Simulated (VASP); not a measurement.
OSZICAR of a VASP run on Mg2Si (antifluorite):

**OSZICAR**
```
       N       E                     dE             d eps       ncg     rms          rms(c)
DAV:   1    -0.287228554057E+01   -0.28723E+01   -0.29509E+03   256   0.758E+02
DAV:   2    -0.182457611470E+02   -0.15373E+02   -0.14222E+02   352   0.681E+01
DAV:   3    -0.187261662954E+02   -0.48041E+00   -0.48041E+00   344   0.125E+01
DAV:   4    -0.187303531373E+02   -0.41868E-02   -0.41868E-02   408   0.115E+00
DAV:   5    -0.187303562494E+02   -0.31121E-05   -0.31121E-05   320   0.339E-02    0.423E+00
DAV:   6    -0.177318865225E+02    0.99847E+00   -0.10973E+00   328   0.571E+00    0.291E+00
DAV:   7    -0.176378915820E+02    0.93995E-01   -0.65262E-01   320   0.368E+00    0.130E+00
DAV:   8    -0.176395982946E+02   -0.17067E-02   -0.23770E-01   256   0.297E+00    0.622E-01
DAV:   9    -0.176675289938E+02   -0.27931E-01   -0.48860E-02   272   0.154E+00    0.155E-01
DAV:  10    -0.176687220491E+02   -0.11931E-02   -0.39988E-03   264   0.559E-01    0.602E-02
DAV:  11    -0.176680597860E+02    0.66226E-03   -0.18816E-04   360   0.159E-01    0.455E-02
DAV:  12    -0.176692273321E+02   -0.11675E-02   -0.75597E-04   256   0.267E-01    0.127E-02
DAV:  13    -0.176692506503E+02   -0.23318E-04   -0.10230E-04   296   0.771E-02    0.822E-03
DAV:  14    -0.176692483433E+02    0.23070E-05   -0.74831E-06   288   0.334E-02    0.450E-03
DAV:  15    -0.176692515895E+02   -0.32462E-05   -0.77399E-06   296   0.358E-02    0.265E-03
DAV:  16    -0.176692529617E+02   -0.13723E-05   -0.60430E-07   256   0.968E-03    0.177E-03
DAV:  17    -0.176692530309E+02   -0.69161E-07   -0.11077E-06   272   0.110E-02
   1 F= -.17669253E+02 E0= -.17669253E+02  d E =-.176693E+02
       N       E                     dE             d eps       ncg     rms          rms(c)
DAV:   1    -0.176694062764E+02   -0.15331E-03   -0.18069E-03   280   0.244E-01    0.375E-02
DAV:   2    -0.176693582376E+02    0.48039E-04   -0.20692E-04   272   0.786E-02    0.226E-02
DAV:   3    -0.176693501128E+02    0.81248E-05   -0.41692E-05   280   0.358E-02    0.458E-03
DAV:   4    -0.176693488283E+02    0.12845E-05   -0.14163E-06   224   0.110E-02    0.401E-03
DAV:   5    -0.176693463085E+02    0.25199E-05   -0.21531E-06   256   0.201E-02    0.790E-04
DAV:   6    -0.176693464109E+02   -0.10245E-06   -0.38587E-06   272   0.265E-02
   2 F= -.17669346E+02 E0= -.17669346E+02  d E =-.933800E-04
```

Problem. Which electronic solver shows in the log?

Solution. It is blocked Davidson (ALGO = Normal, or the opening steps of other solvers). The INCAR had ALGO = Normal.

Problem. Can the final energy be trusted as converged?

Solution. Self-consistency was reached. It stopped with EDIFF = 1E-6, NELM = 100, NSW = 60 and EDIFFG = -0.02 after 2 ionic steps (r2SCAN meta-GGA, plane waves, VASP's PBE PAW potentials (set 64)).

The compound is Mg2Si in the antifluorite structure. This run relaxes it. Symmetry was kept, so distortions that lower it aren't found. The start is the result of an earlier pass.
